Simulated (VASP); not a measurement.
Given:

```xyz
1
Lattice="0.0000 1.9115 1.9115 1.9115 0.0000 1.9115 1.9115 1.9115 0.0000" Properties=species:S:1:pos:R:3 pbc="T T T"
Rh     0.0000     0.0000     0.0000
```

Level of theory: PBE GGA, VASP's PBE PAW potentials (set 64) (plane waves; VASP 6.6.1). Numerical set-up: 480 eV cut-off, 20×20×20 Γ-centred mesh, first-order Methfessel-Paxton smearing of 0.10 eV, potentials Rh_pv.

Each row applies one change to this cell, which was relaxed at other settings and keeps the small stress of the first row; at a fixed cut-off the stress holds a Pulay part, so it need not integrate to ΔE exactly. Stress is in GPa, positive when the cell is compressed.

```
change                      ΔE (meV/atom)     σxx     σyy     σzz  largest shear component, with its sign (GPa)  largest force (eV/Å)
--------------------------  -------------  ------  ------  ------  --------------------------------------------  --------------------
none                                  0.0    1.41    1.41    1.41                                          0.00                 0.000
isotropic strain of +0.5 %            0.6   -2.40   -2.40   -2.40                                          0.00                 0.000
isotropic strain of -0.5 %            4.6    5.55    5.55    5.55                                          0.00                 0.000
isotropic strain of +1.0 %            6.0   -5.90   -5.90   -5.90                                          0.00                 0.000
isotropic strain of -1.0 %           14.7   10.04   10.04   10.04                                          0.00                 0.000
isotropic strain of +1.5 %           16.0   -9.12   -9.12   -9.12                                          0.00                 0.000
isotropic strain of -1.5 %           30.7   14.90   14.90   14.90                                          0.00                 0.000
isotropic strain of +2.0 %           30.3  -12.06  -12.06  -12.06                                          0.00                 0.000
isotropic strain of -2.0 %              …       …       …       …                                             …                     …
isotropic strain of +2.5 %           48.5  -14.76  -14.76  -14.76                                          0.00                 0.000
isotropic strain of -2.5 %           81.6   25.83   25.83   25.83                                          0.00                 0.000
isotropic strain of +3.0 %           70.5  -17.22  -17.22  -17.22                                          0.00                 0.000
isotropic strain of -3.0 %              …       …       …       …                                             …                     …
```

What belongs in the gaps?

- isotropic strain of -3.0 %, ΔE (meV/atom): 117.4
- isotropic strain of -3.0 %, σxx: 31.97
- isotropic strain of -3.0 %, σyy: 31.97
- isotropic strain of -3.0 %, σzz: 31.97
- isotropic strain of -3.0 %, largest shear component, with its sign (GPa): 0.00
- isotropic strain of -3.0 %, largest force (eV/Å): 0.000
- isotropic strain of -2.0 %, ΔE (meV/atom): 52.8
- isotropic strain of -2.0 %, σxx: 20.15
- isotropic strain of -2.0 %, σyy: 20.15
- isotropic strain of -2.0 %, σzz: 20.15
- isotropic strain of -2.0 %, largest shear component, with its sign (GPa): 0.00
- isotropic strain of -2.0 %, largest force (eV/Å): 0.000

Failed runs are left out, and for metals the shear rows, which the mesh's noise covers.

The compound is Rh in the fcc structure.
